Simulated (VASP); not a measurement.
Here is the system:

```
HgSe
1.0
    0.00000     3.23022     3.23022
    3.23022     0.00000     3.23022
    3.23022     3.23022     0.00000
Hg Se
1 1
Direct
  0.00000   0.00000   0.00000
  0.25000   0.25000   0.25000
```

Level of theory: revPBE GGA, VASP's PBE PAW potentials (set 64) (plane waves; VASP). Run with 520 eV cut-off, 10×10×10 Γ-centred mesh, first-order Methfessel-Paxton smearing of 0.10 eV, potentials Hg Se.

Unless said otherwise, spin-orbit coupling is left out, though it shifts the bands of the heavy elements here.

Problem. Predict the energy per atom (σ→0), pressure, band gap (on the k-mesh) with the smallest direct gap where there is one.

Solution. 
```
Quantity                                                    Result
------------------------  ----------------------------------------
band gap (on the k-mesh)  none (metal, semimetal or under 0.01 eV)
energy per atom (σ→0)                       -166.5 kJ/mol of atoms
pressure                                                 -1.88 GPa
```

The compound is HgSe in the zinc blende structure. This cell is one point of a volume scan, at 1.06 of the reference volume.
